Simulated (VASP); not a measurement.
Input of a VASP 6.6.1 run:

POSCAR

```
YP
1.0
    0.0000000000      3.1448956240      3.1448956240
    3.1448956240      0.0000000000      3.1448956240
    3.1448956240      3.1448956240      0.0000000000
Y P
1 1
Direct
    0.0000000000      0.0000000000      0.0000000000
    0.2500000000      0.2500000000      0.2500000000
```

File INCAR.step1:

```
ALGO     = Normal         # electronic algorithm
EDIFF    = 1E-8           # SCF threshold, eV
ENCUT    = 500            # plane-wave cutoff, eV
GGA      = PE             # functional
ISMEAR   = 0              # smearing method
LASPH    = T              # aspherical terms in the spheres
LCHARG   = F              # write CHGCAR
LREAL    = F              # projectors in reciprocal space
LWAVE    = T              # write WAVECAR
NELM     = 100            # most SCF steps
PREC     = Accurate       # precision mode
SIGMA    = 0.01           # smearing width, eV
```

Contents of INCAR.step2:

```
ALGO     = Exact          # electronic algorithm
EDIFF    = 1E-8           # SCF threshold, eV
ENCUT    = 500            # plane-wave cutoff, eV
GGA      = PE             # functional
ISMEAR   = 0              # smearing method
ISTART   = 1            
LASPH    = T              # aspherical terms in the spheres
LCHARG   = F              # write CHGCAR
LOPTICS  = T              # frequency-dependent dielectric function
LREAL    = F              # projectors in reciprocal space
LWAVE    = T              # write WAVECAR
NBANDS   = 241            # bands
NELM     = 1              # most SCF steps
PREC     = Accurate       # precision mode
SIGMA    = 0.01           # smearing width, eV
```

INCAR.step3

```
ALGO     = EVGW0          # electronic algorithm
EDIFF    = 1E-8           # SCF threshold, eV
ENCUT    = 500            # plane-wave cutoff, eV
ENCUTGW  = 140.0          # cutoff of the response function
GGA      = PE             # functional
ISMEAR   = 0              # smearing method
ISTART   = 1            
LASPH    = T              # aspherical terms in the spheres
LCHARG   = F              # write CHGCAR
LREAL    = F              # projectors in reciprocal space
LWAVE    = F              # write WAVECAR
NBANDS   = 241            # bands
NBANDSGW = 16           
NELMGW   = 1            
NOMEGA   = 96             # frequency points
OMEGAMAX = 20           
PREC     = Accurate       # precision mode
PRECFOCK = Fast         
SIGMA    = 0.01           # smearing width, eV
```

KPOINTS

```
k-points
0
Gamma
  4 4 4
```

Potentials or basis: VASP PAW PBE potentials, release 64 (Y_sv_GW, P_GW).

The run is started by

```console
$ cat potpaw_PBE.64/Y_sv_GW/POTCAR potpaw_PBE.64/P_GW/POTCAR > POTCAR
$ cp INCAR.step1 INCAR
$ mpirun -np 1 vasp_std > vasp.out
$ cp INCAR.step2 INCAR
$ mpirun -np 1 vasp_std > vasp.out
$ cp INCAR.step3 INCAR
$ mpirun -np 1 vasp_std > vasp.out
```

Problem. What does it give for the quasiparticle gap?

Solution. 2.41 eV.

Problem. Predict the least direct quasiparticle gap.

Solution. 2.41 eV.

Problem. Estimate the band gap of the starting levels on the mesh.

Solution. 1.64 eV.

Problem. Predict the least direct gap of the starting levels on the mesh.

Solution. 1.64 eV.

Caveat: the k points lie up to 0.43 Å⁻¹ apart; bands, screening cutoff and mesh are small and nothing is extrapolated, so the quasiparticle values aren't converged; the structure was generated, so it needn't be the stable form of YP.

The VASP run behind this (2 atoms in its input) needed 4.6 min (wall time) on one MPI rank of Intel Xeon 6975P-C (Granite Rapids). The host was shared with other jobs.
